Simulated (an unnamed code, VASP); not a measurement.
# AlN in two plane-wave programs

Aim: how closely do two programs agree when they are given the same cell, functional and k mesh? The cell is taken from a series of runs on this material, whose earlier steps may have relaxed, scaled, displaced or heated it; both programs get it as it stands.

Calculated with the unnamed code; plane waves, with VASP 6.6.1 beside it; HSE06.

### 1. Set-up

The cell holds 4 atoms: 2 Al and 2 N. Its edges and angles: a = 3.133 Å, b = 3.133 Å, c = 28.700 Å, α = 90.0°, β = 90.0°, γ = 120.0°. Vacuum lies along c.

### 2. The unnamed code: single point, HSE06

The unnamed code runs on its PAW soft_1 files.

With cell and atoms fixed, the geometry can't cause a difference; cores, projectors, grids and the points listed under the comparison can.

Contents of input.yaml:

```yaml
crystal:
  lattice:
    - [3.1334358413, 0.0, 0.0]
    - [-1.5667179207, 2.7136350397, 0.0]
    - [0.0, 0.0, 28.7]
  atoms:
    - { symbol: Al, position: [0.3333333333, 0.6666666667, 0.4535236437] }
    - { symbol: "N", position: [0.6666666667, 0.3333333333, 0.4522957328] }
    - { symbol: Al, position: [0.6666666667, 0.3333333333, 0.5449630807] }
    - { symbol: "N", position: [0.0, 0.0, 0.5477042672] }
  periodic: [true, true, false]
kpoints:
  mp_grid: { grid: [6, 6, 1] }
  band_path:
    path:
      - [0.0, 0.0, 0.0]
      - [0.5, 0.0, 0.0]
      - [0.3333333333, 0.3333333333, 0.0]
      - [0.2666666667, 0.2666666667, 0.0]
    npoints: 1
hamiltonian:
  xc: hse06
  pseudopotentials: { kind: paw, paw: { folder: soft_1 } }
scf:
  occupations: { method: fixed }
  n_extra_bands: 5
output:
  eigenvalues: true
```

The run is started by

```sh
$ dft run input.yaml --threads 4 --pin off --max-ram 17510MiB --backend cpu --events-out ev --progress --plain --runs-dir out
```

Numbers of over 12 decimals in the logs are rounded to 6 here.

Log:

```text
scf.n_extra_bands = 5 over 8 filled bands (N_el = 16.0): the run solves 13 bands
Engine: dft, aarch64-unknown-linux-gnu
Pseudopotentials: kind: paw
Pseudopotential: Al, paw, valence charge 3, recommended cutoff 420 eV (normal), soft_1/Al.paw
Pseudopotential: N, paw, valence charge 5, recommended cutoff 420 eV (normal), soft_1/N.paw
Functional definition: HSE06
  parameter a = 0.25
  parameter omega = 0.11/bohr
  exchange = pbe_x - a*pbe_x_sr(omega) + a*exact_x_sr(omega)
  correlation = pbe_c
davidson cushion auto → on  (no smearing: the cushion is to keep the highest requested band from converging to the state above it; pin scf.eigensolver.cushion to override)
Crystal: 4 atoms, lattice volume = 244.036 Å³
Basis set: ecut = 420 eV, 4727 PW (Γ)
Bands: 13, of which v1, the nominal top of the filled ones, is band 8 counted from 1 (7 counted from 0)
Symmetry: 6 space group operations
Space group: P3m1 (ITA 156), of the structure as read, at distance tolerance 6.2e-5 Å
k-points: 7 of 36 (time reversal used)
Non-local potential: Al, projectors of the file, l = 0: 2, l = 1: 2, l = 2: 1
Non-local potential: N, projectors of the file, l = 0: 2, l = 1: 2, l = 2: 1
PAW form: soft (Blöchl's): semilocal exchange-correlation on the pseudo side does not see the compensation charge
PAW frozen core: Al, regenerated for the run's functional, and the local potential with it (the file was generated under x = pbe(κ = 0.804, μ = 0.219515), c = pbe(β = 0.066725))
PAW frozen core: N, regenerated for the run's functional, and the local potential with it (the file was generated under x = pbe(κ = 0.804, μ = 0.219515), c = pbe(β = 0.066725))
PAW one-centre angular grid: Al, 110 points (default); XC on 64 Gauss nodes
PAW one-centre angular grid: N, 110 points (default); XC on 64 Gauss nodes
Initial density: superposition of atomic densities (neutral atoms: chi_scale 0, normalization atom)
Initial wavefunctions: pseudopotential atomic-orbital guess
Functional: x = pbe(κ = 0.804, μ = 0.219515), c = pbe(β = 0.066725), warm-up for x = pbe(κ = 0.804, μ = 0.219515) + 0.25 (exact − pbe) at short range (hse, ω = 0.207870 Å⁻¹), c = pbe(β = 0.066725); HSE06 as pw.x's `hse` composes it (authors' and Libxc's form: `xc: wpbeh`)
SCF iter   1: F=—  HF=-1853.120270 eV  |F-HF|=—  |Δ(HF+E_count)|=         —  Δρ=8.24e-2  dr2=2.20e1  ethr=1.00e-1  ⟨swp⟩=4.4  Hψ=354  notcnv=0
preconditioner: auto → none  [insulator: Δε(μ)=5.233 eV  Ē_g=14.180 eV  n_scr=14 (ndim 8)  ℏωp=9.5 eV  f_vac=0.719]
SCF iter   2: F=—  HF=-1848.069903 eV  |F-HF|=—  |Δ(HF+E_count)|=    5.05e0  Δρ=5.36e-2  dr2=5.51e0  ethr=1.00e-1  ⟨swp⟩=4.7  Hψ=304  notcnv=0  defer=10
iter 3 solved again at ethr=3.10e-3 eV; its pass at ethr=3.44e-2 eV (dr2=4.96e-1 eV) is discarded
SCF iter   3: F=—  HF=-1846.687590 eV  |F-HF|=—  |Δ(HF+E_count)|=    1.38e0  Δρ=1.38e-2  dr2=5.09e-1  ethr=3.10e-3  ⟨swp⟩=3.9  Hψ=494  notcnv=0  defer=8
SCF iter   4: F=—  HF=-1846.711957 eV  |F-HF|=—  |Δ(HF+E_count)|=   2.44e-2  Δρ=8.32e-3  dr2=7.05e-1  ethr=3.10e-3  ⟨swp⟩=5.0  Hψ=293  notcnv=0  defer=11
SCF iter   5: F=—  HF=-1846.619437 eV  |F-HF|=—  |Δ(HF+E_count)|=   9.25e-2  Δρ=3.14e-3  dr2=1.83e-1  ethr=3.10e-3  ⟨swp⟩=2.9  Hψ=218  notcnv=0  defer=6
SCF iter   6: F=—  HF=-1846.591030 eV  |F-HF|=—  |Δ(HF+E_count)|=   2.84e-2  Δρ=1.52e-3  dr2=2.93e-2  ethr=1.15e-3  ⟨swp⟩=3.4  Hψ=230  notcnv=0  defer=7
SCF iter   7: F=-1846.584528 eV  HF=-1846.584798 eV  |F-HF|=2.70e-4  |Δ(HF+E_count)|=   6.23e-3  Δρ=3.09e-4  dr2=3.67e-4  ethr=1.83e-4  ⟨swp⟩=4.4  Hψ=269  notcnv=0  defer=3
SCF 1 stopped early in 7 iterations: F = -1846.584528 eV  dr2 = 3.67e-4
  greatest PAW one-centre occupation: 0.793 electrons in one spin orbital (limit 2), on the N atom at site 1 (counted from 0), in its partial waves of l = 0
Initial density: handed on by an earlier stage of this run
Initial wavefunctions: those handed on with the density
Functional: x = pbe(κ = 0.804, μ = 0.219515) + 0.25 (exact − pbe) at short range (hse, ω = 0.207870 Å⁻¹), c = pbe(β = 0.066725); HSE06 as pw.x's `hse` composes it (authors' and Libxc's form: `xc: wpbeh`)
Exchange kernel: α = 0.2500, screened, ω = 0.2079 Å⁻¹, Wigner–Seitz truncation, v(0) = 1044.0854 eV·Å³, q-mesh 6×6×1, nearest image of the exchange supercell L = 18.80 Å, pair-density grid 15×15×135, without the augmentation charges, whose exchange is taken in its separable form by FFT convolution over the k-point mesh (sized by the pseudopotential files, 20×20×192 at the most)
Frozen-core exchange: fock
SCF iter   1: F=—  HF=-1847.324148 eV  |F-HF|=—  |Δ(HF+E_count)|=         —  Δρ=2.72e-3  dr2=1.61e-2  ethr=2.30e-5  ⟨swp⟩=11.7  Hψ=540  notcnv=0
preconditioner: auto → none  [insulator: Δε(μ)=3.821 eV  Ē_g=13.076 eV  n_scr=14 (ndim 8)  ℏωp=9.5 eV  f_vac=0.748]
SCF iter   2: F=—  HF=-1847.321080 eV  |F-HF|=—  |Δ(HF+E_count)|=   3.07e-3  Δρ=1.47e-3  dr2=9.34e-3  ethr=2.30e-5  ⟨swp⟩=4.0  Hψ=297  notcnv=0
SCF iter   3: F=—  HF=-1847.318367 eV  |F-HF|=—  |Δ(HF+E_count)|=   2.71e-3  Δρ=2.86e-4  dr2=1.25e-3  ethr=2.30e-5  ⟨swp⟩=3.6  Hψ=265  notcnv=0
SCF iter   4: F=—  HF=-1847.324540 eV  |F-HF|=—  |Δ(HF+E_count)|=   6.17e-3  Δρ=2.93e-4  dr2=2.58e-4  ethr=3.63e-6  ⟨swp⟩=4.7  Hψ=342  notcnv=0  defer=1
SCF iter   5: F=—  HF=-1847.324457 eV  |F-HF|=—  |Δ(HF+E_count)|=   8.23e-5  Δρ=3.56e-5  dr2=1.84e-5  ethr=1.51e-6  ⟨swp⟩=3.4  Hψ=236  notcnv=0  defer=2
SCF iter   6: F=—  HF=-1847.324554 eV  |F-HF|=—  |Δ(HF+E_count)|=   9.63e-5  Δρ=4.67e-5  dr2=1.34e-5  ethr=3.14e-8  ⟨swp⟩=5.9  Hψ=403  notcnv=0  defer=4
SCF iter   7: F=-1847.324550 eV  HF=-1847.324550 eV  |F-HF|=2.10e-7  |Δ(HF+E_count)|=   3.72e-6  Δρ=5.09e-6  dr2=7.20e-7  ethr=3.14e-8  ⟨swp⟩=3.7  Hψ=283  notcnv=0  defer=2
SCF 2 stopped early in 7 iterations: F = -1847.324550 eV  dr2 = 7.20e-7
hybrid outer 1: dexx = +7.076e-3 eV, tail = 7.44e-6 eV
Exchange kernel: α = 0.2500, screened, ω = 0.2079 Å⁻¹, Wigner–Seitz truncation, v(0) = 1044.0854 eV·Å³, q-mesh 6×6×1, nearest image of the exchange supercell L = 18.80 Å, pair-density grid 15×15×135, without the augmentation charges, whose exchange is taken in its separable form by FFT convolution over the k-point mesh (sized by the pseudopotential files, 20×20×192 at the most)
Frozen-core exchange: fock
SCF iter   1: F=—  HF=-1847.324514 eV  |F-HF|=—  |Δ(HF+E_count)|=         —  Δρ=1.19e-5  dr2=4.95e-7  ethr=2.33e-7  ⟨swp⟩=4.1  Hψ=240  notcnv=0
preconditioner: auto → none  [insulator: Δε(μ)=3.764 eV  Ē_g=13.009 eV  n_scr=14 (ndim 8)  ℏωp=9.5 eV  f_vac=0.750]
SCF iter   2: F=-1847.324514 eV  HF=-1847.324514 eV  |F-HF|=4.08e-8  |Δ(HF+E_count)|=   2.49e-8  Δρ=4.62e-6  dr2=7.42e-8  ethr=2.56e-9  ⟨swp⟩=4.9  Hψ=320  notcnv=0  defer=5
SCF 3 converged in 2 iterations: F = -1847.324514 eV  dr2 = 7.42e-8
hybrid outer 2: dexx = +6.563e-8 eV, tail = 1.55e-7 eV, Δε = 1.19e-3 eV (about 1.94e-4 eV left of the loop's levels)
NSCF: frozen V_eff on 4 k-points
hybrid SCF converged: 2 outer / 9 inner (+7 warm-up), last move |dexx| = 6.56e-8 eV, tail = 1.55e-7 eV
Stability not checked: this state was not tested for a lower state beside it, because the functional holds exact exchange (a hybrid, or Hartree-Fock), whose exchange loop this test does not read (fock_operator; see scf.lower_state_search)
Free energy (F): -1847.324514 eV
Frozen-core exchange: fock
Harris-Foulkes:  -1847.324514 eV  (|F-HF|=4.08e-8)
Internal energy: -1847.324514 eV  (E = F + TS)
E sigma→0 (E₀):  -1847.324514 eV
Fermi energy:    -6.076202 eV
--- Per-component energies (eV) ---
  E_band       = -186.459437
  E_kinetic    = 308.787829
  E_local      = -15531.261832  (includes V_loc(G=0)·N_el)
  E_nonlocal   = 87.986518
  E_hartree    = 7614.659184
  E_xc         = -158.827088
  E_vxc        = -169.556755  (∫ρ·V_xc dr)
  E_exx        = -35.177234  (= α·E_x^exact, valence–valence)
  E_paw        = -1197.982594  (= ΣΔE_a)
  E_vpaw       = -41.378093  (= ΣTr[D̂ρ^β])
  E_aug_tail   = 0.001728  (compensation charges beyond the density's cutoff)
  E_ewald      = 7064.622965
  E_core_change = -0.133989  (= ΣΔE_core)
  E_smearing   = -0.000000  (= −TS)
  E_closure    = -0.000000  (closes the sum)
  Σ components = -1847.324514   (vs F -1847.324514, Δ=-1.14e-12)
--- Band table (eV; the first three rows and the last of 7) ---
  k-point 0: bands = [... 4 lower, -7.6547, -7.2250, -6.8030, -6.8030, -2.3114, -0.7249, -0.0655, 0.5120, ... 1 higher]
  k-point 1: bands = [... 4 lower, -8.0850, -7.8934, -7.0131, -6.7878, -1.4076, -0.1519, 0.4521, 1.0682, ... 1 higher]
  k-point 2: bands = [... 4 lower, -8.4721, -8.3215, -7.3966, -6.2689, -0.1676, 0.2768, 1.3905, 1.9902, ... 1 higher]
  k-point 6: bands = [... 4 lower, -10.3129, -9.8458, -7.0582, -6.0762, -0.1113, 2.1032, 2.4441, 3.2445, ... 1 higher]
  the weakly bound empty levels are not read free of the cell's end (exact_exchange)
```

The job ended after 40 s (4 threads of Arm Neoverse V1, shared host; peak memory 1 GiB).

The column dr2 measures how far the density is from self-consistency, as an energy; F and HF (Harris–Foulkes) agree once it is small.

### 3. VASP: single point, HSE06

The same cell, functional and mesh now go to VASP, with its own data sets.

Lines of VASP's logs that name or quote its potential files are left out.

The run reads the wave functions of an earlier VASP run, which isn't shown here.

Contents of INCAR:

```
SYSTEM = AlN
PREC = Accurate
ENCUT = 520
EDIFF = 1E-06
NELM = 100
ISMEAR = 0
SIGMA = 0.01
LREAL = .FALSE.
ALGO = Normal
LHFCALC = .TRUE.
AEXX = 0.25
GGA = PE
HFSCREEN = 0.208
LASPH = .TRUE.
NBANDS = 14
PRECFOCK = Fast
LORBIT = 11
LWAVE = .FALSE.
LCHARG = .FALSE.
KPAR = 4
NCORE = 2
ISIF = 2
LDIPOL = .TRUE.
IDIPOL = 3
DIPOL = 0.5 0.5 0.5
LVHAR = .TRUE.
```

Contents of POSCAR:

```
AlN
1.0
    3.1334358413      0.0000000000      0.0000000000
   -1.5667179207      2.7136350397      0.0000000000
    0.0000000000      0.0000000000     28.7000000000
Al N
2 2
Direct
    0.3333333333      0.6666666667      0.4535236437
    0.6666666667      0.3333333333      0.5449630807
    0.6666666667      0.3333333333      0.4522957328
    0.0000000000      0.0000000000      0.5477042672
```

Contents of KPOINTS:

```
Automatic mesh
0
Gamma
6 6 1
0 0 0
```

Potentials, in the order of the species: Al and N (PBE family, release 64).

The run is started by

```sh
$ mpirun -np 8 vasp_std
```

Log:

```text
[banner, memory and clock lines left out]
running    8 mpi-ranks, on    1 nodes
 distrk:  each k-point on    2 cores,    4 groups
 distr:  one band on    2 cores,    1 groups

 POSCAR found type information on POSCAR AlN
 POSCAR found :  2 types and       4 ions
 LDA part: xc-table for (Slater+PW92), standard interpolation
 found WAVECAR, reading the header
 POSCAR, INCAR and KPOINTS ok, starting setup
 FFT: planning ... GRIDC
 FFT: planning ... GRID_SOFT
 FFT: planning ... GRID
 reading WAVECAR
 the WAVECAR file was read successfully
 initial charge from wavefunction
 entering main loop
       N       E                     dE             d eps       ncg     rms          rms(c)
DAV:   1    -0.327842271060E+02   -0.32784E+02   -0.98168E-01   284   0.679E+00    0.127E+01
DAV:   2    -0.327918874794E+02   -0.76604E-02   -0.29427E-02   256   0.126E+00    0.836E+00
DAV:   3    -0.327899340367E+02    0.19534E-02   -0.11962E-03   290   0.254E-01    0.520E+00
DAV:   4    -0.327892872635E+02    0.64677E-03   -0.44445E-04   262   0.128E-01    0.308E+00
DAV:   5    -0.327890626636E+02    0.22460E-03   -0.61804E-05   262   0.631E-02    0.180E+00
DAV:   6    -0.327889689949E+02    0.93669E-04   -0.27051E-05   256   0.439E-02    0.104E+00
DAV:   7    -0.327889299404E+02    0.39055E-04   -0.10404E-05   262   0.266E-02    0.597E-01
DAV:   8    -0.327889121107E+02    0.17830E-04   -0.36950E-06   256   0.149E-02    0.342E-01
DAV:   9    -0.327889034093E+02    0.87015E-05   -0.19214E-06   256   0.101E-02    0.195E-01
DAV:  10    -0.327888991463E+02    0.42629E-05   -0.88297E-07   218   0.702E-03    0.113E-01
DAV:  11    -0.327888970870E+02    0.20593E-05   -0.69236E-07   196   0.554E-03    0.649E-02
DAV:  12    -0.327888962753E+02    0.81176E-06   -0.44688E-07   216   0.424E-03
   1 F= -.32788896E+02 E0= -.32788896E+02  d E =-.554674E-26
```

Parts of OUTCAR (step 3):

```text
ion  position               nearest neighbor table
   1  0.333  0.667  0.454-   3 1.81   3 1.81   3 1.81   2 3.19   2 3.19   2 3.19
   2  0.667  0.333  0.545-   4 1.81   4 1.81   4 1.81   1 3.19   1 3.19   1 3.19
   3  0.667  0.333  0.452-   1 1.81   1 1.81   1 1.81
   4  0.000  0.000  0.548-   2 1.81   2 1.81   2 1.81

  LATTYP: Found a hexagonal cell.
 ALAT       =     3.1334358413
 C/A-ratio  =     9.1592748196

 Subroutine GETGRP returns: Found  6 space group operations
 (whereof  6 operations were pure point group operations)

The static configuration has the point symmetry C_3v.

 Found      7 irreducible k-points:

   k-points           NKPTS =      7   k-points in BZ     NKDIM =     36   number of bands    NBANDS=     14

   dimension x,y,z NGX =    24 NGY =   24 NGZ =  216
   dimension x,y,z NGXF=    48 NGYF=   48 NGZF=  432

   ENCUT  =  520.0 eV  38.22 Ry    6.18 a.u.   5.83  5.83 53.36*2*pi/ulx,y,z

   NELECT =      16.0000    total number of electrons

 k-points in reciprocal lattice and weights: Automatic mesh
   0.00000000  0.00000000  0.00000000       0.028
   0.16666667  0.00000000  0.00000000       0.167
   0.33333333  0.00000000  0.00000000       0.167
   0.50000000  0.00000000  0.00000000       0.083
   0.16666667  0.16666667  0.00000000       0.167
   0.33333333  0.16666667  0.00000000       0.333
   0.33333333  0.33333333  0.00000000       0.056

  exchange ACFDT corr.  =         0.00000000  see jH, gK, PRB 81, 115126

 dipolmoment           0.000000      0.000000      0.053862 electrons x Angstroem

 average (electrostatic) potential at core
       1 -78.0069       2 -77.1488       3 -64.8727       4 -64.0554

 E-fermi :  -4.0595

 k-point     1 :       0.0000    0.0000    0.0000
  band No.  band energies     occupation
    ...
      4      -5.7175      2.00000
      5      -5.7175      2.00000
      6      -5.2919      2.00000
      7      -4.8573      2.00000
      8      -4.8573      2.00000
      9      -0.3709      0.00000
     10       1.1120      0.00000
     11       1.5318      0.00000
     12       2.0319      0.00000
     13       2.3052      0.00000
    ...

 k-point     2 :       0.1667    0.0000    0.0000
  band No.  band energies     occupation
    ...
      4      -7.0911      2.00000
      5      -6.1506      2.00000
      6      -5.9619      2.00000
      7      -5.0730      2.00000
      8      -4.8530      2.00000
      9       0.5289      0.00000
     10       1.7087      0.00000
     11       2.0563      0.00000
     12       2.5860      0.00000
     13       2.8663      0.00000
    ...

 k-point     3 :       0.3333    0.0000    0.0000
  band No.  band energies     occupation
    ...
      4      -8.5122      2.00000
      5      -6.5417      2.00000
      6      -6.3991      2.00000
      7      -5.4660      2.00000
      8      -4.3300      2.00000
      9       1.7647      0.00000
     10       2.2111      0.00000
     11       3.3009      0.00000
     12       3.6375      0.00000
     13       4.1616      0.00000
    ...

  Total       -1.2226574     -1.2226574      0.0763610      0.0000000     -0.0000000     -0.0000000
  in kB       -8.0271474     -8.0271474      0.5013351      0.0000000     -0.0000000     -0.0000000
  external PRESSURE =      -5.1843199 kB  Pullay stress =       0.0000000 kB

  energy-cutoff  :      520.00
  volume of cell :      244.04
      direct lattice vectors                 reciprocal lattice vectors
     3.133435841  0.000000000  0.000000000     0.319138495  0.184254696  0.000000000
    -1.566717921  2.713635040  0.000000000     0.000000000  0.368509393  0.000000000
     0.000000000  0.000000000 28.700000000     0.000000000  0.000000000  0.034843206

 POSITION                                       TOTAL-FORCE (eV/Angst)
 -----------------------------------------------------------------------------------
     -0.00000      1.80909     13.01613        -0.000000     -0.000000     -0.078430
      1.56672      0.90455     15.64044         0.000000      0.000000      0.140265
      1.56672      0.90455     12.98089        -0.000000      0.000000      0.049056
      0.00000      0.00000     15.71911         0.000000     -0.000000     -0.110890
 -----------------------------------------------------------------------------------
    total drift:                               -0.000001     -0.000000     -0.001258

  FREE ENERGIE OF THE ION-ELECTRON SYSTEM (eV)
  ---------------------------------------------------
  free  energy   TOTEN  =       -32.7888962753 eV

  energy  without entropy=      -32.7888962753  energy(sigma->0) =      -32.78889628

 vacuum level on the upper side and lower side of the slab         2.580         1.434

 total charge
# of ion       s       p       d       tot
------------------------------------------
    1        0.446   0.453   0.000   0.899
    2        0.440   0.458   0.000   0.897
    3        1.230   2.620   0.000   3.850
    4        1.229   2.614   0.000   3.843
--------------------------------------------------
tot          3.344   6.145   0.000   9.490

[... 3 further parts left out ...]
```

### 4. Comparison

Known differences besides the potentials themselves: exact exchange at q = 0 is treated differently, which shows on coarse meshes; VASP keeps PBE cores, the unnamed code makes them for the functional; fixed occupations in the unnamed code, narrow Gaussian smearing in VASP; the unnamed code cuts the interaction across the vacuum, VASP repeats the sheet with a dipole correction (LDIPOL); the cutoff is 420 eV in the unnamed code and 520 eV in VASP; VASP takes a coarser grid for exact exchange (PRECFOCK = Fast). Total energies have different zeros and are not compared.

Compared:

```
              quantity  unnamed  VASP  difference
gap on the k mesh (eV)   3.765  3.761      +0.004
```

A gap on the mesh is an upper bound, since the band edges may lie between its points. Where the cell holds vacuum, a pressure given here is an average over it and none of the material.

### 5. Summary of results

```
difference in gap on the k mesh (single point, HSE06) : 0.0038 eV
```

The difference in gap on the k mesh is 0.0038 eV (single point, HSE06), within the 0.08 eV picked in this series as the mark of a large difference. How closely two codes agree says nothing of how well the functional describes the real material.

[Lines on the potential files, build, host, timing and source positions are cut from VASP's logs without a mark.]

[Logs are printed without paths, hosts, clocks, repeated set-up lines and the standing remarks that a program may print on its own settings, such as how far it seeks lower states.]

[Hosts, paths, dates, database ids (printed as entryN), source tags and the programs' standing remarks are cut or masked in the printed files.]

[VASP runs that did not converge can be left out without a line of their own.]
